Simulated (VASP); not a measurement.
OSZICAR of a VASP run on Nb₃Sn (A15):

**OSZICAR**
```
       N       E                     dE             d eps       ncg     rms          rms(c)
DAV:   1     0.194212568712E+04    0.19421E+04   -0.49281E+04  2640   0.231E+03
DAV:   2     0.221041281507E+03   -0.17211E+04   -0.16882E+04  2752   0.918E+02
DAV:   3    -0.435235591848E+02   -0.26456E+03   -0.25357E+03  3406   0.302E+02
DAV:   4    -0.765868410979E+02   -0.33063E+02   -0.32269E+02  3992   0.936E+01
DAV:   5    -0.791523210242E+02   -0.25655E+01   -0.25452E+01  4752   0.237E+01    0.225E+01
DAV:   6    -0.770739387101E+02    0.20784E+01   -0.68782E+00  3792   0.147E+01    0.865E+00
DAV:   7    -0.768165306769E+02    0.25741E+00   -0.17522E+00  4024   0.755E+00    0.262E+00
DAV:   8    -0.768211837969E+02   -0.46531E-02   -0.23893E-01  4336   0.252E+00    0.599E-01
DAV:   9    -0.768228310549E+02   -0.16473E-02   -0.33016E-02  4360   0.110E+00    0.364E-01
DAV:  10    -0.768230072703E+02   -0.17622E-03   -0.52322E-03  4008   0.370E-01    0.502E-02
DAV:  11    -0.768229418976E+02    0.65373E-04   -0.52752E-04  3656   0.149E-01    0.199E-02
DAV:  12    -0.768229426065E+02   -0.70889E-06   -0.48736E-05  4456   0.400E-02    0.516E-03
DAV:  13    -0.768229421000E+02    0.50647E-06   -0.46410E-06  2472   0.134E-02
   1 F= -.53309637E+02 E0= -.53309545E+02  d E =-.533096E+02
```

**Question.** Which electronic solver shows in the log?

**Answer.** It is blocked Davidson (ALGO = Normal, or the opening steps of other solvers). The INCAR had ALGO = Normal.

**Question.** Can the final energy be trusted as converged?

**Answer.** The calculation finished and met its thresholds. It stopped with EDIFF = 1E-6, NELM = 100, NSW = 40 and EDIFFG = -0.02 after 1 ionic step (LDA (Ceperley-Alder, Perdew-Zunger), plane waves, VASP's LDA PAW potentials (set 64)).

The compound is Nb3Sn in the A15 structure. This run itself relaxes the cell under an external pressure of 30 GPa, so F in the last line is the enthalpy, with the pressure–volume term included (-53.31 eV), while the DAV lines give the energy without it (-76.82 eV).
